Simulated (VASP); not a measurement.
# RbCdCl$_{3}$ (cubic perovskite): one PBE single-point calculation in two programs

```
CELL_PARAMETERS angstrom
5.21237 0.00000 0.00000
0.00000 5.21237 0.00000
0.00000 0.00000 5.21237
ATOMIC_POSITIONS crystal
Rb 0.00000 0.00000 0.00000
Cd 0.50000 0.50000 0.50000
Cl 0.50000 0.50000 0.00000
Cl 0.50000 0.00000 0.50000
Cl 0.00000 0.50000 0.50000
```

Each program uses its own PAW datasets. VASP's cell holds 42 valence electrons and the unnamed code's 50. The unnamed code's stress includes a Pulay correction; VASP's doesn't.

Cutoffs: 520 eV in VASP, 420 eV in the unnamed code. k meshes: 6×6×6 and 6×6×6.

|  | VASP | unnamed code |
| --- | --- | --- |
| gap between bands v and c | 1.83 eV | 1.84 eV |
| least direct gap | 2.49 eV | 2.50 eV |
| pressure | 1.4 GPa | 1.3 GPa |

Band v is the last that the valence electrons fill when counted band by band, and c is the next. Levels in eV from the top of v, the unnamed code:

| point | v−1 | v | c | c+1 |
| --- | --- | --- | --- | --- |
| Γ | -0.66 | -0.66 | 1.84 | 5.33 |
| X | -0.79 | -0.79 | 4.46 | 7.00 |
| M | -0.27 | -0.01 | 6.23 | 7.30 |
| R | 0.00 | 0.00 | 6.16 | 6.16 |

VASP:

```json
{"point": "Γ", "v−1": "-0.66", "v": "-0.66", "c": "1.83", "c+1": "5.34"}
{"point": "X", "v−1": "-0.79", "v": "-0.79", "c": "4.46", "c+1": "7.00"}
{"point": "M", "v−1": "-0.28", "v": "-0.01", "c": "6.23", "c+1": "7.32"}
{"point": "R", "v−1": "0.00", "v": "0.00", "c": "6.17", "c+1": "6.17"}
```

Time and hardware: the PBE single point behind this (5 atoms in its input) needed 75 s of wall time on one MPI rank of Intel Xeon Platinum 8488C. The command was `mpirun -np 1 vasp_std`. The host was shared with other jobs.
